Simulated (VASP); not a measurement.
# GaS monolayer under biaxial strain, part 6 of 7

Aim: strain GaS monolayer in both directions of its plane and follow energy, thickness and gap.

VASP 6.6.1, plane waves and PAW; the level of theory is named at each step.

So far. Step 15 (Strained, atoms relaxed, biaxial strain 0.01): The run ended after 5 ionic steps, 0.002 eV below its first step, once the forces on the free atoms met EDIFFG = -0.015.

### 16. Strained, levels with spin-orbit coupling, biaxial strain 0.01

This step: PBE with D3(BJ), spin-orbit coupling; plane waves and PAW (Ga, S) (VASP 6.6.1).

INCAR

```
SYSTEM = GaS
PREC = Normal
ENCUT = 350
EDIFF = 1E-06
NELM = 120
ISMEAR = 0
SIGMA = 0.03
LREAL = .FALSE.
ALGO = Fast
GGA = PE
IVDW = 12
LNONCOLLINEAR = .TRUE.
MAGMOM = 0 0 0 0 0 0 0 0 0 0 0 0
NBANDS = 30
GGA_COMPAT = .FALSE.
LASPH = .TRUE.
LSORBIT = .TRUE.
LWAVE = .FALSE.
LCHARG = .FALSE.
KPAR = 4
IDIPOL = 3
LDIPOL = .TRUE.
DIPOL = 0.5 0.5 0.5
LVHAR = .TRUE.
LVACPOTAV = .TRUE.
```

POSCAR

```
GaS
1.0
    3.6391944020      0.0000000000      0.0000000000
   -1.8195972010      3.1516348015      0.0000000000
    0.0000000000      0.0000000000     22.0000000000
Ga S
2 2
Direct
    0.3333333333      0.6666666667      0.4441172581
    0.3333333333      0.6666666667      0.5558827419
    0.6666666667      0.3333333333      0.3947781462
    0.6666666667      0.3333333333      0.6052218538
```

KPOINTS

```
Automatic mesh
0
Gamma
12 12 1
0 0 0
```

KPOINTS_OPT

```
Line mode
14
Line-mode
Reciprocal
  0.00000000   0.00000000   0.00000000 GAMMA
  0.50000000   0.00000000   0.00000000 M

  0.50000000   0.00000000   0.00000000 M
  0.33333333   0.33333333   0.00000000 K

  0.33333333   0.33333333   0.00000000 K
  0.00000000   0.00000000   0.00000000 GAMMA
```

Potentials, in the order of the species: Ga and S (PBE family, release 64).

On the command line:

```console
$ mpirun -np 4 vasp_ncl
```

The log of the run:

```text
[... set-up lines as in an earlier step ...]
 entering main loop
       N       E                     dE             d eps       ncg     rms          rms(c)
DAV:   1     0.108403862251E+03    0.10840E+03   -0.46608E+03  1908   0.630E+02
DAV:   2    -0.746871464275E+00   -0.10915E+03   -0.10451E+03  2744   0.149E+02
DAV:   3    -0.166605114970E+02   -0.15914E+02   -0.15728E+02  2372   0.609E+01
DAV:   4    -0.172105775837E+02   -0.55007E+00   -0.54833E+00  2444   0.139E+01
[...]
RMM:  16    -0.166963051262E+02   -0.45880E-04   -0.98167E-06  2302   0.116E-02    0.769E-03
RMM:  17    -0.166963279151E+02   -0.22789E-04   -0.27792E-06  2198   0.778E-03    0.254E-03
RMM:  18    -0.166963286511E+02   -0.73596E-06   -0.38928E-07  1763   0.304E-03
 [... a notice as in an earlier step ...]

   1 F= -.17513526E+02 E0= -.17513526E+02  d E =-.527439E-16  mag=    -0.0000    -0.0000    -0.0000
 Start KPOINTS_OPT (optional k-point list driver)
k-point batch [1-31\42]
       N       E                     dE             ncg
DAV:   1    -0.920096181476E+03   -0.12456E+05     1868
DAV:   2    -0.423789973610E+04   -0.33178E+04     2698
DAV:   3    -0.470680521461E+04   -0.46891E+03     2316
DAV:   4    -0.472345124519E+04   -0.16646E+02     2452
[...]
DAV:   8    -0.472392336442E+04   -0.28385E-04     2322
DAV:   9    -0.472392336566E+04   -0.12370E-05     1728
DAV:  10    -0.472392336581E+04   -0.15082E-06     1570
k-point batch [32-42\42]
       N       E                     dE             ncg
DAV:   1     0.973387438029E+04   -0.23143E+04      676
DAV:   2     0.861897204954E+04   -0.11149E+04      980
DAV:   3     0.844372957959E+04   -0.17524E+03      874
DAV:   4     0.843787652321E+04   -0.58531E+01      920
DAV:   5     0.843770183461E+04   -0.17469E+00      934
DAV:   6     0.843769588481E+04   -0.59498E-02      904
DAV:   7     0.843769567537E+04   -0.20944E-03      958
DAV:   8     0.843769566495E+04   -0.10424E-04      802
DAV:   9     0.843769566445E+04   -0.50321E-06      718
```

Wall time 3 min (4 MPI ranks of Intel Xeon Platinum 8488C (Sapphire Rapids), shared host); peak memory 2.2 GiB.

Parts of OUTCAR (step 16):

```text
 Edisp (eV)   -0.81720

  Total      -0.77054    -0.77054    -0.11212     0.00000     0.00000    -0.00000
  in kB      -4.89264    -4.89264    -0.71189     0.00000     0.00000    -0.00000
  external pressure =       -3.50 kB  Pullay stress =        0.00 kB

 POSITION                                       TOTAL-FORCE (eV/Angst)
 -----------------------------------------------------------------------------------
     -0.00000      2.10109      9.77058        -0.000000      0.000000      0.019805
     -0.00000      2.10109     12.22942        -0.000000      0.000000     -0.019805
      1.81960      1.05054      8.68512         0.000000     -0.000000      0.010192
      1.81960      1.05054     13.31488         0.000000     -0.000000     -0.010192
 -----------------------------------------------------------------------------------
    total drift:                                0.000002     -0.000001     -0.000000

  FREE ENERGIE OF THE ION-ELECTRON SYSTEM (eV)
  ---------------------------------------------------
  free  energy   TOTEN  =       -17.5135260870 eV

  energy  without entropy=      -17.5135260870  energy(sigma->0) =      -17.51352609

[... 2 parts as in an earlier step ...]

[... 1 further part left out ...]
[key lines of the parts left out:]
E-fermi :  -3.2300
```

On-site spin-orbit energy by atom:

| atom | on-site spin-orbit energy (eV) |
| --- | --- |
| Ga1 | -0.0046 |
| Ga2 | -0.0046 |
| S3 | -0.0019 |
| S4 | -0.0019 |

### 17. Strained, atoms relaxed, biaxial strain 0.02

This step: PBE with D3(BJ); plane waves and PAW (Ga, S) (VASP 6.6.1).

INCAR

```
SYSTEM = GaS
PREC = Normal
ENCUT = 350
EDIFF = 1E-06
NELM = 120
ISMEAR = 0
SIGMA = 0.03
LREAL = .FALSE.
ALGO = Fast
GGA = PE
IVDW = 12
NBANDS = 15
LORBIT = 11
LWAVE = .FALSE.
LCHARG = .FALSE.
KPAR = 4
IBRION = 2
NSW = 30
ISIF = 2
EDIFFG = -0.015
POTIM = 0.4
MAXMIX = 40
IDIPOL = 3
LDIPOL = .TRUE.
DIPOL = 0.5 0.5 0.5
```

POSCAR

```
GaS
1.0
    3.6752260298      0.0000000000      0.0000000000
   -1.8376130148      3.1828391064      0.0000000000
    0.0000000000      0.0000000000     22.0000000000
Ga S
2 2
Direct
    0.3333333333      0.6666666667      0.4442858712
    0.3333333333      0.6666666667      0.5557141288
    0.6666666667      0.3333333333      0.3942470002
    0.6666666667      0.3333333333      0.6057529998
```

KPOINTS is that of step 16.

On the command line:

```console
$ mpirun -np 4 vasp_std
```

The log of the run:

```text
[... set-up lines as in an earlier step ...]
 entering main loop
       N       E                     dE             d eps       ncg     rms          rms(c)
DAV:   1     0.105247496521E+03    0.10525E+03   -0.47765E+03   570   0.631E+02
DAV:   2    -0.315580578511E+01   -0.10840E+03   -0.10160E+03   840   0.143E+02
DAV:   3    -0.168258452054E+02   -0.13670E+02   -0.13532E+02   766   0.583E+01
DAV:   4    -0.171936800795E+02   -0.36783E+00   -0.36737E+00   738   0.118E+01
[...]
RMM:  19    -0.166689581264E+02   -0.17679E-05   -0.32443E-07   369   0.220E-03    0.100E-03
RMM:  20    -0.166689604963E+02   -0.23699E-05   -0.53560E-08   254   0.138E-03    0.165E-04
RMM:  21    -0.166689613229E+02   -0.82652E-06   -0.24251E-08   234   0.132E-03
   1 F= -.17467717E+02 E0= -.17467717E+02  d E =-.174677E+02
[... from here on, the cycles between the ionic steps are left out ...]
   2 F= -.17475499E+02 E0= -.17475499E+02  d E =-.778186E-02
   3 F= -.17475580E+02 E0= -.17475580E+02  d E =-.786367E-02
   4 F= -.17476295E+02 E0= -.17476295E+02  d E =-.714808E-03
   5 F= -.17477446E+02 E0= -.17477446E+02  d E =-.186532E-02
   6 F= -.17477137E+02 E0= -.17477137E+02  d E =-.155640E-02
   7 F= -.17477746E+02 E0= -.17477746E+02  d E =-.216554E-02
[...]
reached required accuracy - stopping structural energy minimisation
```

It took 54 s on 4 MPI ranks; peak memory 0.89 GiB.

OUTCAR, selected parts (step 17):

```text
 Edisp (eV)   -0.80531

 Edisp (eV)   -0.80321

  Total      -1.42864    -1.42864    -0.00166    -0.00000     0.00000     0.00000
  in kB      -8.89432    -8.89432    -0.01034    -0.00000     0.00000     0.00000
  external pressure =       -5.93 kB  Pullay stress =        0.00 kB

 POSITION                                       TOTAL-FORCE (eV/Angst)
 -----------------------------------------------------------------------------------
     -0.00000      2.12189      9.77143         0.000000      0.000000     -0.000233
     -0.00000      2.12189     12.22857         0.000000      0.000000      0.000233
      1.83761      1.06095      8.70511        -0.000000      0.000000      0.000293
      1.83761      1.06095     13.29489         0.000000     -0.000000     -0.000293
 -----------------------------------------------------------------------------------
    total drift:                                0.000002     -0.000001      0.000000

  FREE ENERGIE OF THE ION-ELECTRON SYSTEM (eV)
  ---------------------------------------------------
  free  energy   TOTEN  =       -17.4777459150 eV

  energy  without entropy=      -17.4777459150  energy(sigma->0) =      -17.47774592

[... 2 parts as in an earlier step ...]

[... 2 further parts left out ...]
[key lines of the parts left out:]
E-fermi :  -3.2363
```

The run ended after 7 ionic steps, 0.010 eV below its first step, once the forces on the free atoms met EDIFFG = -0.015.

### 18. Strained, levels with spin-orbit coupling, biaxial strain 0.02

This step: PBE with D3(BJ), spin-orbit coupling; plane waves and PAW (Ga, S) (VASP 6.6.1).

INCAR

```
SYSTEM = GaS
PREC = Normal
ENCUT = 350
EDIFF = 1E-06
NELM = 120
ISMEAR = 0
SIGMA = 0.03
LREAL = .FALSE.
ALGO = Fast
GGA = PE
IVDW = 12
LNONCOLLINEAR = .TRUE.
MAGMOM = 0 0 0 0 0 0 0 0 0 0 0 0
NBANDS = 30
GGA_COMPAT = .FALSE.
LASPH = .TRUE.
LSORBIT = .TRUE.
LWAVE = .FALSE.
LCHARG = .FALSE.
KPAR = 4
IDIPOL = 3
LDIPOL = .TRUE.
DIPOL = 0.5 0.5 0.5
LVHAR = .TRUE.
LVACPOTAV = .TRUE.
```

POSCAR

```
GaS
1.0
    3.6752260298      0.0000000000      0.0000000000
   -1.8376130148      3.1828391064      0.0000000000
    0.0000000000      0.0000000000     22.0000000000
Ga S
2 2
Direct
    0.3333333333      0.6666666667      0.4441560073
    0.3333333333      0.6666666667      0.5558439927
    0.6666666667      0.3333333333      0.3956868413
    0.6666666667      0.3333333333      0.6043131587
```

KPOINTS is that of step 17.

KPOINTS_OPT is that of step 16.

On the command line:

```console
$ mpirun -np 4 vasp_ncl
```

The log of the run:

```text
[... set-up lines as in an earlier step ...]
 entering main loop
       N       E                     dE             d eps       ncg     rms          rms(c)
DAV:   1     0.109906390881E+03    0.10991E+03   -0.46787E+03  1868   0.632E+02
DAV:   2    -0.706527810904E-01   -0.10998E+03   -0.10550E+03  2716   0.147E+02
DAV:   3    -0.166251073688E+02   -0.16554E+02   -0.16362E+02  2442   0.619E+01
DAV:   4    -0.172056334727E+02   -0.58053E+00   -0.57870E+00  2380   0.142E+01
[...]
RMM:  18    -0.166888445730E+02   -0.36534E-05   -0.91404E-07  1906   0.412E-03    0.679E-04
RMM:  19    -0.166888490380E+02   -0.44650E-05   -0.41797E-07  1812   0.254E-03    0.784E-04
RMM:  20    -0.166888499289E+02   -0.89088E-06   -0.17656E-07  1621   0.154E-03
 [... a notice as in an earlier step ...]

   1 F= -.17492061E+02 E0= -.17492061E+02  d E =-.716334E-14  mag=    -0.0000     0.0000    -0.0000
 Start KPOINTS_OPT (optional k-point list driver)
k-point batch [1-31\42]
       N       E                     dE             ncg
DAV:   1    -0.913267478195E+03   -0.12347E+05     1868
DAV:   2    -0.425182957158E+04   -0.33386E+04     2712
DAV:   3    -0.472567699567E+04   -0.47385E+03     2348
DAV:   4    -0.474196856426E+04   -0.16292E+02     2430
[...]
DAV:   8    -0.474244958927E+04   -0.23170E-04     2244
DAV:   9    -0.474244959035E+04   -0.10889E-05     1756
DAV:  10    -0.474244959049E+04   -0.13652E-06     1634
k-point batch [32-42\42]
       N       E                     dE             ncg
DAV:   1     0.957275499945E+04   -0.23195E+04      668
DAV:   2     0.845452597533E+04   -0.11182E+04      958
DAV:   3     0.827272590835E+04   -0.18180E+03      874
DAV:   4     0.826659937528E+04   -0.61265E+01      960
DAV:   5     0.826643815351E+04   -0.16122E+00      902
DAV:   6     0.826643216728E+04   -0.59862E-02      944
DAV:   7     0.826643187871E+04   -0.28856E-03      932
DAV:   8     0.826643186565E+04   -0.13063E-04      840
DAV:   9     0.826643186518E+04   -0.47191E-06      684
```

The job ended after 2.7 min (4 MPI ranks; peak memory 2.3 GiB).

Parts of OUTCAR (step 18):

```text
 Edisp (eV)   -0.80321

  Total      -1.43932    -1.43932    -0.03994    -0.00000    -0.00000     0.00000
  in kB      -8.96080    -8.96080    -0.24863    -0.00000    -0.00000     0.00000
  external pressure =       -6.06 kB  Pullay stress =        0.00 kB

 POSITION                                       TOTAL-FORCE (eV/Angst)
 -----------------------------------------------------------------------------------
     -0.00000      2.12189      9.77143         0.000000     -0.000000      0.013079
     -0.00000      2.12189     12.22857         0.000000     -0.000000     -0.013079
      1.83761      1.06095      8.70511        -0.000000      0.000000     -0.000349
      1.83761      1.06095     13.29489        -0.000000      0.000000      0.000349
 -----------------------------------------------------------------------------------
    total drift:                                0.000003     -0.000001      0.000000

  FREE ENERGIE OF THE ION-ELECTRON SYSTEM (eV)
  ---------------------------------------------------
  free  energy   TOTEN  =       -17.4920614294 eV

  energy  without entropy=      -17.4920614294  energy(sigma->0) =      -17.49206143

[... 2 parts as in an earlier step ...]

[... 1 further part left out ...]
[key lines of the parts left out:]
E-fermi :  -3.2333
```

### 19. Strained, atoms relaxed, biaxial strain 0.03

This step: PBE with D3(BJ); plane waves and PAW (Ga, S) (VASP 6.6.1).

INCAR

```
SYSTEM = GaS
PREC = Normal
ENCUT = 350
EDIFF = 1E-06
NELM = 120
ISMEAR = 0
SIGMA = 0.03
LREAL = .FALSE.
ALGO = Fast
GGA = PE
IVDW = 12
NBANDS = 15
LORBIT = 11
LWAVE = .FALSE.
LCHARG = .FALSE.
KPAR = 4
IBRION = 2
NSW = 30
ISIF = 2
EDIFFG = -0.015
POTIM = 0.4
MAXMIX = 40
IDIPOL = 3
LDIPOL = .TRUE.
DIPOL = 0.5 0.5 0.5
```

POSCAR

```
GaS
1.0
    3.7112576575      0.0000000000      0.0000000000
   -1.8556288287      3.2140434114      0.0000000000
    0.0000000000      0.0000000000     22.0000000000
Ga S
2 2
Direct
    0.3333333333      0.6666666667      0.4442858712
    0.3333333333      0.6666666667      0.5557141288
    0.6666666667      0.3333333333      0.3942470002
    0.6666666667      0.3333333333      0.6057529998
```

KPOINTS is that of step 18.

On the command line:

```console
$ mpirun -np 4 vasp_std
```

The log of the run:

```text
[... set-up lines as in an earlier step ...]
 entering main loop
       N       E                     dE             d eps       ncg     rms          rms(c)
DAV:   1     0.104143210748E+03    0.10414E+03   -0.47686E+03   570   0.632E+02
DAV:   2    -0.227822307661E+01   -0.10642E+03   -0.99807E+02   818   0.136E+02
DAV:   3    -0.167508082455E+02   -0.14473E+02   -0.14310E+02   773   0.590E+01
DAV:   4    -0.171651268540E+02   -0.41432E+00   -0.41369E+00   740   0.123E+01
[...]
RMM:  20    -0.166391331760E+02   -0.21186E-05   -0.32184E-08   235   0.120E-03    0.168E-04
RMM:  21    -0.166391342718E+02   -0.10958E-05   -0.24367E-08   231   0.121E-03    0.149E-04
RMM:  22    -0.166391349267E+02   -0.65485E-06   -0.36615E-08   231   0.120E-03
   1 F= -.17421241E+02 E0= -.17421241E+02  d E =-.174212E+02
[... from here on, the cycles between the ionic steps are left out ...]
   2 F= -.17437796E+02 E0= -.17437796E+02  d E =-.165548E-01
   3 F= -.17438125E+02 E0= -.17438125E+02  d E =-.168837E-01
   4 F= -.17439816E+02 E0= -.17439816E+02  d E =-.169091E-02
   5 F= -.17442551E+02 E0= -.17442551E+02  d E =-.442578E-02
   6 F= -.17442097E+02 E0= -.17442097E+02  d E =-.397225E-02
   7 F= -.17443345E+02 E0= -.17443345E+02  d E =-.521959E-02
[...]
reached required accuracy - stopping structural energy minimisation
```

Wall time 52 s (4 MPI ranks); peak memory 0.89 GiB.

From OUTCAR (step 19):

```text
 Edisp (eV)   -0.79200

 Edisp (eV)   -0.78892

  Total      -2.08989    -2.08989    -0.01787    -0.00000     0.00000     0.00000
  in kB     -12.75962   -12.75962    -0.10909    -0.00000     0.00000     0.00000
  external pressure =       -8.54 kB  Pullay stress =        0.00 kB

 POSITION                                       TOTAL-FORCE (eV/Angst)
 -----------------------------------------------------------------------------------
     -0.00000      2.14270      9.77075        -0.000000     -0.000000     -0.001593
     -0.00000      2.14270     12.22925        -0.000000     -0.000000      0.001593
      1.85563      1.07135      8.72207         0.000000      0.000000      0.001216
      1.85563      1.07135     13.27793         0.000000      0.000000     -0.001216
 -----------------------------------------------------------------------------------
    total drift:                                0.000003     -0.000002      0.000000

  FREE ENERGIE OF THE ION-ELECTRON SYSTEM (eV)
  ---------------------------------------------------
  free  energy   TOTEN  =       -17.4433448144 eV

  energy  without entropy=      -17.4433448144  energy(sigma->0) =      -17.44334481

[... 2 parts as in an earlier step ...]

[... 2 further parts left out ...]
[key lines of the parts left out:]
E-fermi :  -3.1898
```

The run ended after 7 ionic steps, 0.022 eV below its first step, once the forces on the free atoms met EDIFFG = -0.015.

### 20. Strained, levels with spin-orbit coupling, biaxial strain 0.03

This step: PBE with D3(BJ), spin-orbit coupling; plane waves and PAW (Ga, S) (VASP 6.6.1).

INCAR

```
SYSTEM = GaS
PREC = Normal
ENCUT = 350
EDIFF = 1E-06
NELM = 120
ISMEAR = 0
SIGMA = 0.03
LREAL = .FALSE.
ALGO = Fast
GGA = PE
IVDW = 12
LNONCOLLINEAR = .TRUE.
MAGMOM = 0 0 0 0 0 0 0 0 0 0 0 0
NBANDS = 30
GGA_COMPAT = .FALSE.
LASPH = .TRUE.
LSORBIT = .TRUE.
LWAVE = .FALSE.
LCHARG = .FALSE.
KPAR = 4
IDIPOL = 3
LDIPOL = .TRUE.
DIPOL = 0.5 0.5 0.5
LVHAR = .TRUE.
LVACPOTAV = .TRUE.
```

POSCAR

```
GaS
1.0
    3.7112576575      0.0000000000      0.0000000000
   -1.8556288287      3.2140434114      0.0000000000
    0.0000000000      0.0000000000     22.0000000000
Ga S
2 2
Direct
    0.3333333333      0.6666666667      0.4441248095
    0.3333333333      0.6666666667      0.5558751905
    0.6666666667      0.3333333333      0.3964575927
    0.6666666667      0.3333333333      0.6035424073
```

KPOINTS is that of step 19.

KPOINTS_OPT is that of step 18.

On the command line:

```console
$ mpirun -np 4 vasp_ncl
```

The log of the run:

```text
[... set-up lines as in an earlier step ...]
 entering main loop
       N       E                     dE             d eps       ncg     rms          rms(c)
DAV:   1     0.108992774484E+03    0.10899E+03   -0.46407E+03  1876   0.628E+02
DAV:   2     0.137586724949E+00   -0.10886E+03   -0.10406E+03  2694   0.147E+02
DAV:   3    -0.165875613215E+02   -0.16725E+02   -0.16530E+02  2350   0.618E+01
DAV:   4    -0.171901302671E+02   -0.60257E+00   -0.60037E+00  2432   0.144E+01
[...]
RMM:  19    -0.166687381824E+02   -0.30259E-05   -0.22454E-07  1669   0.229E-03    0.110E-03
RMM:  20    -0.166687401680E+02   -0.19855E-05   -0.19883E-07  1624   0.161E-03    0.502E-04
RMM:  21    -0.166687408304E+02   -0.66243E-06   -0.27409E-08  1026   0.975E-04
 [... a notice as in an earlier step ...]

   1 F= -.17457664E+02 E0= -.17457664E+02  d E =-.263950E-11  mag=    -0.0000    -0.0000     0.0000
 Start KPOINTS_OPT (optional k-point list driver)
k-point batch [1-31\42]
       N       E                     dE             ncg
DAV:   1    -0.934285148505E+03   -0.12341E+05     1868
DAV:   2    -0.426105557432E+04   -0.33268E+04     2728
DAV:   3    -0.474048092524E+04   -0.47943E+03     2370
DAV:   4    -0.475715121667E+04   -0.16670E+02     2398
[...]
DAV:   8    -0.475764383759E+04   -0.29393E-04     2290
DAV:   9    -0.475764383909E+04   -0.15015E-05     1740
DAV:  10    -0.475764383925E+04   -0.16629E-06     1564
k-point batch [32-42\42]
       N       E                     dE             ncg
DAV:   1     0.941525118542E+04   -0.23252E+04      684
DAV:   2     0.831499509584E+04   -0.11003E+04      950
DAV:   3     0.813949725163E+04   -0.17550E+03      892
DAV:   4     0.813363778175E+04   -0.58595E+01      888
DAV:   5     0.813343337376E+04   -0.20441E+00      908
DAV:   6     0.813342585564E+04   -0.75181E-02      924
DAV:   7     0.813342559394E+04   -0.26170E-03      914
DAV:   8     0.813342558143E+04   -0.12515E-04      868
DAV:   9     0.813342558081E+04   -0.62078E-06      706
```

It took 2.6 min on 4 MPI ranks; peak memory 2.3 GiB; 10 min of CPU time.

From OUTCAR (step 20):

```text
 Edisp (eV)   -0.78892

  Total      -2.09721    -2.09721    -0.05414    -0.00000    -0.00000     0.00000
  in kB     -12.80431   -12.80431    -0.33052    -0.00000    -0.00000     0.00000
  external pressure =       -8.65 kB  Pullay stress =        0.00 kB

 POSITION                                       TOTAL-FORCE (eV/Angst)
 -----------------------------------------------------------------------------------
     -0.00000      2.14270      9.77075        -0.000000      0.000000      0.012362
     -0.00000      2.14270     12.22925        -0.000000      0.000000     -0.012362
      1.85563      1.07135      8.72207         0.000000     -0.000000      0.002543
      1.85563      1.07135     13.27793         0.000000     -0.000000     -0.002543
 -----------------------------------------------------------------------------------
    total drift:                                0.000003     -0.000002     -0.000000

  FREE ENERGIE OF THE ION-ELECTRON SYSTEM (eV)
  ---------------------------------------------------
  free  energy   TOTEN  =       -17.4576638823 eV

  energy  without entropy=      -17.4576638823  energy(sigma->0) =      -17.45766388

[... 2 parts as in an earlier step ...]

[... 1 further part left out ...]
[key lines of the parts left out:]
E-fermi :  -3.2514
```

[end of part 6 of 7]

[Lines on the potential files, build, host, timing and source positions are cut from VASP's logs without a mark.]

[Logs are printed without paths, hosts, clocks, repeated set-up lines and the standing remarks that a program may print on its own settings, such as how far it seeks lower states.]

[Hosts, paths, dates, database ids (printed as entryN), source tags and the programs' standing remarks are cut or masked in the printed files.]

[Runs that stopped without an error message from VASP are left out.]

[In band tables of VASP the shares of atoms and orbitals are scaled to a sum of 1 inside the atoms' spheres.]
